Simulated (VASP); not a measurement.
All values below come from PW91 GGA, VASP's PBE PAW potentials (set 64) (plane waves; VASP).

VASP input:

### KPOINTS
```
kpoints
0
Gamma
 7 7 7
```

**POSCAR**
```
Cu3Au
1
    3.7859875117    -0.0000000000     0.0000000000
    0.0000000000     3.7859875117    -0.0000000000
   -0.0000000000    -0.0000000000     3.7859875117
Cu Au
3 1
Direct
  0.0000000000   0.5000000000   0.5000000000
  0.5000000000   0.0000000000   0.5000000000
  0.5000000000   0.5000000000   0.0000000000
  0.0000000000   0.0000000000   0.0000000000
```

INCAR:
```
ALGO=Normal
EDIFF=1E-6
EDIFFG=-0.02
ENCUT=520
GGA=91
IBRION=2
ISIF=3
ISMEAR=1
LASPH=.TRUE.
LCHARG=.FALSE.
LMAXMIX=6
LREAL=.FALSE.
LWAVE=.FALSE.
NELM=100
NSW=60
PREC=Accurate
SIGMA=0.1
SYSTEM=Cu3Au
```

POTCAR, in this order: Cu Au (PBE.64 set). Program: vasp_std.

Output

File OSZICAR:
```
       N       E                     dE             d eps       ncg     rms          rms(c)
DAV:   1     0.356652696543E+03    0.35665E+03   -0.20715E+04  1064   0.269E+03
DAV:   2     0.178897301537E+02   -0.33876E+03   -0.32946E+03  1040   0.444E+02
DAV:   3    -0.161960663533E+02   -0.34086E+02   -0.32241E+02  1352   0.178E+02
DAV:   4    -0.172683586954E+02   -0.10723E+01   -0.10668E+01  1416   0.352E+01
DAV:   5    -0.172796348904E+02   -0.11276E-01   -0.11273E-01  1478   0.308E+00    0.149E+01
DAV:   6    -0.156820420805E+02    0.15976E+01   -0.26061E+01  1168   0.114E+02    0.712E+00
DAV:   7    -0.146594548269E+02    0.10226E+01   -0.66947E+00  1302   0.844E+01    0.462E+00
DAV:   8    -0.146410508103E+02    0.18404E-01   -0.42344E-01  1510   0.913E+00    0.298E+00
DAV:   9    -0.146387100036E+02    0.23408E-02   -0.24478E-01  1636   0.118E+01    0.165E+00
DAV:  10    -0.146157191809E+02    0.22991E-01   -0.11907E-01  1654   0.918E+00    0.205E-01
DAV:  11    -0.146163156805E+02   -0.59650E-03   -0.10699E-02  1562   0.147E+00    0.157E-01
DAV:  12    -0.146162231356E+02    0.92545E-04   -0.27862E-04  1376   0.186E-01    0.713E-02
DAV:  13    -0.146161884689E+02    0.34667E-04   -0.15921E-04  1464   0.131E-01    0.509E-03
DAV:  14    -0.146161890271E+02   -0.55825E-06   -0.17621E-05  1218   0.613E-02    0.669E-03
DAV:  15    -0.146161889478E+02    0.79275E-07   -0.28104E-07   580   0.138E-02
   1 F= -.14616189E+02 E0= -.14615268E+02  d E =-.146162E+02
```

OUTCAR:
```
------------------------ aborting loop because EDIFF is reached ----------------------------------------
  FORCE on cell =-STRESS in cart. coord.  units (eV):
  Direction    XX          YY          ZZ          XY          YZ          ZX
  --------------------------------------------------------------------------------------
  Total        0.0579405      0.0579405      0.0579405     -0.0000000     -0.0000000      0.0000000
  in kB        1.7106276      1.7106276      1.7106276     -0.0000000     -0.0000000      0.0000000
  external PRESSURE =       1.7106276 kB  Pullay stress =       0.0000000 kB
  volume of cell :       54.27
      direct lattice vectors                 reciprocal lattice vectors
     3.785987512  0.000000000  0.000000000     0.264131880  0.000000000  0.000000000
     0.000000000  3.785987512  0.000000000     0.000000000  0.264131880  0.000000000
     0.000000000  0.000000000  3.785987512     0.000000000  0.000000000  0.264131880
  FREE ENERGIE OF THE ION-ELECTRON SYSTEM (eV)
  ---------------------------------------------------
  free  energy   TOTEN  =       -14.6161889478 eV

  energy  without entropy=      -14.6134270394  energy(sigma->0) =      -14.61526831

 reached required accuracy - stopping structural energy minimisation
```
(Selected blocks of OUTCAR.)

The compound is Cu3Au in the L1_2 structure. It was relaxed first. The start is the result of an earlier pass.
